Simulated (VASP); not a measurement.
Method: LDA (Ceperley-Alder, Perdew-Zunger), VASP's LDA PAW potentials (set 64) (plane waves; VASP).

Input for VASP

File KPOINTS:
```
Automatic mesh
0
Gamma
8 8 8
0 0 0
```

### INCAR
```
# general
SYSTEM  = Mg2Sn
PREC    = Accurate
ENCUT   = 500
LREAL   = .FALSE.   # projection in real space or not
LASPH   = .TRUE.

# electronic loop
EDIFF   = 1E-6   # SCF stop (eV)
NELM    = 100
ALGO    = Normal   # blocked Davidson
LMAXMIX = 4

# smearing
ISMEAR  = 1
SIGMA   = 0.1

# ions
IBRION  = 2   # conjugate gradients
NSW     = 40
ISIF    = 3   # ions, shape and volume
EDIFFG  = -0.02
PSTRESS = 100   # kbar

# output
LWAVE   = .FALSE.
LCHARG  = .FALSE.
```

File POSCAR:
```
Mg2Sn
1
    0.0000000000     3.1601091418     3.1601091418
    3.1601091418    -0.0000000000     3.1601091418
    3.1601091418     3.1601091418    -0.0000000000
Mg Sn
2 1
Direct
  0.2500000000   0.2500000000   0.2500000000
  0.7500000000   0.7500000000   0.7500000000
  0.0000000000   0.0000000000   0.0000000000
```

POTCAR, in this order: Mg Sn_d (LDA.64 set). Program: vasp_std.

The run wrote:

OSZICAR:
```
       N       E                     dE             d eps       ncg     rms          rms(c)
DAV:   1     0.942027959613E+02    0.94203E+02   -0.85961E+03   759   0.152E+03
DAV:   2    -0.163741529022E+01   -0.95840E+02   -0.93483E+02   789   0.338E+02
DAV:   3    -0.884121744979E+01   -0.72038E+01   -0.67582E+01   987   0.842E+01
DAV:   4    -0.902079498112E+01   -0.17958E+00   -0.17956E+00   834   0.151E+01
DAV:   5    -0.902880976882E+01   -0.80148E-02   -0.80146E-02  1110   0.294E+00    0.393E+00
DAV:   6    -0.874212754564E+01    0.28668E+00   -0.25709E-01   874   0.230E+00    0.219E+00
DAV:   7    -0.864792104952E+01    0.94206E-01   -0.23540E-01   874   0.350E+00    0.413E-01
DAV:   8    -0.864700390436E+01    0.91715E-03   -0.12666E-02   909   0.141E+00    0.162E-01
DAV:   9    -0.864689117483E+01    0.11273E-03   -0.71142E-04   934   0.365E-01    0.311E-02
DAV:  10    -0.864686974398E+01    0.21431E-04   -0.94752E-05   877   0.742E-02    0.918E-03
DAV:  11    -0.864687008843E+01   -0.34445E-06   -0.51254E-06   950   0.248E-02
   1 F= -.47075102E+01 E0= -.47076227E+01  d E =-.470751E+01
```

OUTCAR:
```
------------------------ aborting loop because EDIFF is reached ----------------------------------------
  FORCE on cell =-STRESS in cart. coord.  units (eV):
  Direction    XX          YY          ZZ          XY          YZ          ZX
  --------------------------------------------------------------------------------------
  Total        3.9774773      3.9774773      3.9774773      0.0000000      0.0000000     -0.0000000
  in kB      100.9676041    100.9676041    100.9676041      0.0000000      0.0000000     -0.0000000
  external PRESSURE =       0.9676041 kB  Pullay stress =     100.0000000 kB
  volume of cell :       63.12
      direct lattice vectors                 reciprocal lattice vectors
     0.000000000  3.160109142  3.160109142    -0.158222383  0.158222383  0.158222383
     3.160109142  0.000000000  3.160109142     0.158222383 -0.158222383  0.158222383
     3.160109142  3.160109142  0.000000000     0.158222383  0.158222383 -0.158222383
  FREE ENERGIE OF THE ION-ELECTRON SYSTEM (eV)
  ---------------------------------------------------
  free  energy   TOTEN  =        -8.6468700884 eV

  energy  without entropy=       -8.6472075028  energy(sigma->0) =       -8.64698256
  enthalpy is  TOTEN    =        -4.7075101860 eV   P V=        3.9393599024

 reached required accuracy - stopping structural energy minimisation
```
(Selected blocks of OUTCAR.)

The compound is Mg2Sn in the antifluorite structure. It was relaxed first under an external pressure of 10 GPa.
